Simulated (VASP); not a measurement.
# NiTe2: structure and properties in VASP, part 6 of 11

What structure and properties does PBEsol + U give NiTe2, and how near are they to the measured ones? The start is a cell from a database of measured crystal structures.

VASP 6.6.1, plane waves and PAW; the level of theory is named at each step.

Still holding for the runs below: This run allows spin, but its moments start at zero, where symmetry between the spins tends to hold them, although Ni can carry a moment. The k-mesh is coarse for a metal. A U on the itinerant d states of such a compound is hard to justify; it moves the bands at the Fermi level.

So far. Step 6 (The orders side by side): All patterns lost their moments. Runs that ended non-magnetic differ by up to 9.0 meV an atom among themselves, which is the error from the unlike meshes of the cells. The session goes on with moments started at or near zero. Step 7 (Full relaxation (PBEsol + U)): It ends with a largest force of 0.008 eV/Å and a pressure of 0.02 GPa. The relaxed cell has a = 3.792, c = 5.098 Å (conventional setting).

The database entry behind the starting cell is an old determination (1938), so it need not match the best structure at ambient conditions.

### Step 8. Second relaxation

Level of this step: PBEsol, DFT+U (Ni d 5 eV), zero-moment start; plane waves and PAW (Ni, Te) (VASP).

A relaxation keeps the plane waves of the cell it began with, so it is repeated from the new cell, on a basis made for it.

Input file INCAR:

```
SYSTEM = NiTe2
PREC = Accurate
ENCUT = 400
EDIFF = 1E-06
NELM = 100
ISMEAR = 0
SIGMA = 0.05
LREAL = .FALSE.
ALGO = Normal
GGA = PS
NBANDS = 18
ISPIN = 2
MAGMOM = 0 -0 -0
LDAU = .TRUE.
LDAUTYPE = 2
LDAUL = 2 -1
LDAUU = 5 0
LDAUJ = 0 0
LDAUPRINT = 1
LASPH = .TRUE.
LMAXMIX = 4
LORBIT = 11
LWAVE = .FALSE.
LCHARG = .FALSE.
KPAR = 8
IBRION = 2
NSW = 60
ISIF = 3
EDIFFG = -0.01
```

Input file POSCAR:

```
NiTe2
1.0
    3.7922632704      0.0000000000      0.0000000000
   -1.8961316352      3.2841963299      0.0000000000
    0.0000000000      0.0000000000      5.0981087609
Ni Te
1 2
Direct
    0.0000000000      0.0000000000      0.0000000000
    0.3333333333      0.6666666667      0.2534894376
    0.6666666667      0.3333333333      0.7465105624
```

Input file KPOINTS:

```
Automatic mesh
0
Gamma
8 8 5
0 0 0
```

PAW data sets: Ni and Te (PBE family, release 64).

The run is started by

```sh
> mpirun -np 8 vasp_std
```

What it wrote:

```text
[... set-up lines as in an earlier step ...]
 entering main loop
       N       E                     dE             d eps       ncg     rms          rms(c)
DAV:   1     0.104092637707E+03    0.10409E+03   -0.79300E+03  2880   0.938E+02
DAV:   2    -0.470447484144E+01   -0.10880E+03   -0.10468E+03  3114   0.211E+02
DAV:   3    -0.112012710847E+02   -0.64968E+01   -0.64098E+01  3478   0.608E+01
DAV:   4    -0.113239238184E+02   -0.12265E+00   -0.12253E+00  3602   0.796E+00
DAV:   5    -0.113266701845E+02   -0.27464E-02   -0.27462E-02  3498   0.122E+00    0.126E+01
DAV:   6    -0.113686677503E+02   -0.41998E-01   -0.30508E+00  3124   0.331E+01    0.857E+00
DAV:   7    -0.112410766371E+02    0.12759E+00   -0.30178E+00  3628   0.386E+01    0.649E+00
DAV:   8    -0.110493233491E+02    0.19175E+00   -0.11131E+00  3118   0.194E+01    0.128E+00
DAV:   9    -0.110533153650E+02   -0.39920E-02   -0.57366E-02  3230   0.284E+00    0.349E-01
DAV:  10    -0.110533625593E+02   -0.47194E-04   -0.31491E-03  3970   0.623E-01    0.144E-01
DAV:  11    -0.110534860690E+02   -0.12351E-03   -0.81250E-04  3980   0.315E-01    0.658E-02
DAV:  12    -0.110534616206E+02    0.24448E-04   -0.12045E-04  3428   0.159E-01    0.360E-02
DAV:  13    -0.110534676991E+02   -0.60785E-05   -0.13556E-05  4388   0.400E-02    0.212E-02
DAV:  14    -0.110534740721E+02   -0.63730E-05   -0.69870E-06  3200   0.430E-02    0.529E-03
DAV:  15    -0.110534745619E+02   -0.48979E-06   -0.17468E-06  1882   0.112E-02
   1 F= -.11053475E+02 E0= -.11052572E+02  d E =-.110535E+02  mag=     0.0001
 curvature:   0.00 expect dE= 0.000E+00 dE for cont linesearch  0.000E+00
 trial: gam= 0.00000 g(F)=  0.580E-05 g(S)=  0.652E-04 ort = 0.000E+00 (trialstep = 0.100E+01)
 search vector abs. value=  0.710E-04
 bond charge predicted
       N       E                     dE             d eps       ncg     rms          rms(c)
DAV:   1    -0.110543782682E+02   -0.90420E-03   -0.10138E-02  3190   0.157E+00    0.296E-01
DAV:   2    -0.110572919483E+02   -0.29137E-02   -0.31525E-02  3214   0.338E+00    0.564E-01
DAV:   3    -0.110534766079E+02    0.38153E-02   -0.15742E-02  3206   0.246E+00    0.501E-02
DAV:   4    -0.110534570885E+02    0.19519E-04   -0.24910E-04  2982   0.967E-02    0.221E-02
DAV:   5    -0.110534529783E+02    0.41102E-05   -0.18965E-05  3546   0.731E-02    0.109E-02
DAV:   6    -0.110534530800E+02   -0.10175E-06   -0.15715E-06  2000   0.113E-02
   2 F= -.11053453E+02 E0= -.11052544E+02  d E =0.214819E-04  mag=     0.0002
 trial-energy change:    0.000021  1 .order    0.000003   -0.000071    0.000076
 step:   0.3162(harm=  0.4819)  dis= 0.00012  next Energy=   -11.053485 (dE=-0.106E-04)
 bond charge predicted
       N       E                     dE             d eps       ncg     rms          rms(c)
DAV:   1    -0.110539149544E+02   -0.46198E-03   -0.47858E-03  3184   0.108E+00    0.202E-01
DAV:   2    -0.110552410115E+02   -0.13261E-02   -0.14358E-02  3206   0.230E+00    0.380E-01
DAV:   3    -0.110534956182E+02    0.17454E-02   -0.74511E-03  3194   0.166E+00    0.365E-02
DAV:   4    -0.110534830776E+02    0.12541E-04   -0.11881E-04  2988   0.754E-02    0.139E-02
DAV:   5    -0.110534812121E+02    0.18655E-05   -0.72422E-06  3224   0.437E-02    0.725E-03
DAV:   6    -0.110534812437E+02   -0.31652E-07   -0.75696E-07  1536   0.834E-03
   3 F= -.11053481E+02 E0= -.11052577E+02  d E =-.668181E-05  mag=     0.0002
 curvature:  -0.22 expect dE=-0.276E-05 dE for cont linesearch -0.777E-06
 trial: gam= 0.00000 g(F)=  0.974E-06 g(S)=  0.118E-04 ort =-0.160E-04 (trialstep = 0.863E+00)
 search vector abs. value=  0.128E-04
 reached required accuracy - stopping structural energy minimisation
```

Wall time 54 s (8 MPI ranks of Intel Xeon Platinum 8175M at 2.50GHz (Skylake/Cascade Lake), shared host); peak memory 2 GiB.

From OUTCAR (step 8):

```text
   ENCUT  =  400.0 eV  29.40 Ry    5.42 a.u.   6.18  6.18  8.31*2*pi/ulx,y,z

   NELECT =      22.0000    total number of electrons

atom =   1  type =  1  l = 2

 onsite density matrix

spin component  1

  0.8811 -0.0000  0.0000  0.0690  0.0000
 -0.0000  0.8345 -0.0000 -0.0000  0.0690
  0.0000 -0.0000  0.9261  0.0000 -0.0000
  0.0690 -0.0000  0.0000  0.8345 -0.0000
  0.0000  0.0690 -0.0000 -0.0000  0.8811

spin component  2

  0.8811 -0.0000  0.0000  0.0691  0.0000
 -0.0000  0.8344 -0.0000 -0.0000  0.0691
  0.0000 -0.0000  0.9261  0.0000 -0.0000
  0.0691 -0.0000  0.0000  0.8344 -0.0000
  0.0000  0.0691 -0.0000 -0.0000  0.8811

 occupancies and eigenvectors

  o =  0.7848  v =  0.0000  0.0000  0.0000  0.0000  0.0000  0.0000  0.8123 -0.0000  0.0000 -0.5832      0.0000  0.0000  0.0000  0.0000  0.0000  0.0000  0.0000  0.0000  0.0000  0.0000
  o =  0.7848  v =  0.0000  0.0000  0.0000  0.0000  0.0000  0.5832  0.0000 -0.0000 -0.8123 -0.0000      0.0000  0.0000  0.0000  0.0000  0.0000  0.0000  0.0000  0.0000  0.0000  0.0000
  o =  0.7849  v =  0.0000  0.8123 -0.0000  0.0000 -0.5832  0.0000  0.0000  0.0000  0.0000  0.0000      0.0000  0.0000  0.0000  0.0000  0.0000  0.0000  0.0000  0.0000  0.0000  0.0000
  o =  0.7849  v =  0.5832  0.0000 -0.0000 -0.8123 -0.0000  0.0000  0.0000  0.0000  0.0000  0.0000      0.0000  0.0000  0.0000  0.0000  0.0000  0.0000  0.0000  0.0000  0.0000  0.0000
  o =  0.9261  v =  0.0000  0.0000  0.0000  0.0000  0.0000  0.0000  0.0000  1.0000 -0.0000  0.0000      0.0000  0.0000  0.0000  0.0000  0.0000  0.0000  0.0000  0.0000  0.0000  0.0000
  o =  0.9261  v =  0.0000  0.0000  1.0000 -0.0000  0.0000  0.0000  0.0000  0.0000  0.0000  0.0000      0.0000  0.0000  0.0000  0.0000  0.0000  0.0000  0.0000  0.0000  0.0000  0.0000
  o =  0.9307  v =  0.0000  0.0000  0.0000  0.0000  0.0000  0.0000  0.5832 -0.0000 -0.0000  0.8123      0.0000  0.0000  0.0000  0.0000  0.0000  0.0000  0.0000  0.0000  0.0000  0.0000
  o =  0.9307  v =  0.0000  0.0000  0.0000  0.0000  0.0000 -0.8123  0.0000 -0.0000 -0.5832 -0.0000      0.0000  0.0000  0.0000  0.0000  0.0000  0.0000  0.0000  0.0000  0.0000  0.0000
  o =  0.9307  v =  0.0000  0.5832 -0.0000 -0.0000  0.8123  0.0000  0.0000  0.0000  0.0000  0.0000      0.0000  0.0000  0.0000  0.0000  0.0000  0.0000  0.0000  0.0000  0.0000  0.0000
  o =  0.9307  v = -0.8123  0.0000 -0.0000 -0.5832 -0.0000  0.0000  0.0000  0.0000  0.0000  0.0000      0.0000  0.0000  0.0000  0.0000  0.0000  0.0000  0.0000  0.0000  0.0000  0.0000

 E-fermi :   8.8283

 spin component 1
 k-point     1 :       0.0000    0.0000    0.0000
  band No.  band energies     occupation
    ...
      4       4.6780      1.00000
      5       4.6780      1.00000
      6       5.8320      1.00000
      7       5.8320      1.00000
      8       6.3273      1.00000
      9       9.3360      0.00000
     10       9.3360      0.00000
     11       9.6998      0.00000
     12       9.6998      0.00000
     13      11.6309      0.00000
    ...

 k-point     2 :       0.1250    0.0000    0.0000
  band No.  band energies     occupation
    ...
      6       5.7744      1.00000
      7       5.7942      1.00000
      8       6.2707      1.00000
      9       7.7351      1.00000
     10       8.3670      1.00000
     11       9.4280      0.00000
     12      10.4818      0.00000
     13      11.3308      0.00000
     14      13.3554      0.00000
     15      14.6691      0.00000
    ...

  Total        0.0191331      0.0191331      0.0011298      0.0000000      0.0000000      0.0000000
  in kB        0.4830511      0.4830511      0.0285231      0.0000000      0.0000000      0.0000000
  external PRESSURE =       0.3315418 kB  Pullay stress =       0.0000000 kB

 POSITION                                       TOTAL-FORCE (eV/Angst)
 -----------------------------------------------------------------------------------
     -1.89586      3.28372      5.09683        -0.000000      0.000000      0.000000
     -0.00000      2.18915      1.29187         0.000000     -0.000000     -0.003177
      1.89586      1.09457      3.80495        -0.000000      0.000000      0.003177
 -----------------------------------------------------------------------------------
    total drift:                               -0.000000      0.000000      0.000000

  FREE ENERGIE OF THE ION-ELECTRON SYSTEM (eV)
  ---------------------------------------------------
  free  energy   TOTEN  =       -11.0534812437 eV

  energy  without entropy=      -11.0516733341  energy(sigma->0) =      -11.05257729

[... 6 parts as in an earlier step ...]

[... 17 further parts left out ...]
```

Little changed from the start: no atom moved by 0.005 Å and no cell edge by 0.1 %.

This step gave:

- free energy (TOTEN): -11.05 eV
- energy at zero smearing: -11.05 eV
- Fermi energy: 8.828 eV
- pressure: 0.03315 GPa
- SCF cycles over all ionic steps: 27

It ends with a largest force of 0.003 eV/Å and a pressure of 0.03 GPa. The volume moved by only 0.05 %, so the volume is settled.

(Continued in part 7 of 11.)

[Lines on the potential files, build, host, timing and source positions are cut from VASP's logs without a mark.]

[Logs are printed without paths, hosts, clocks, repeated set-up lines and the standing remarks that a program may print on its own settings, such as how far it seeks lower states.]

[Hosts, paths, dates, database ids (printed as entryN), source tags and the programs' standing remarks are cut or masked in the printed files.]

[A measured line is paired with the nearest computed mode of its activity, which favours agreement.]

[In band tables of VASP the shares of atoms and orbitals are scaled to a sum of 1 inside the atoms' spheres.]
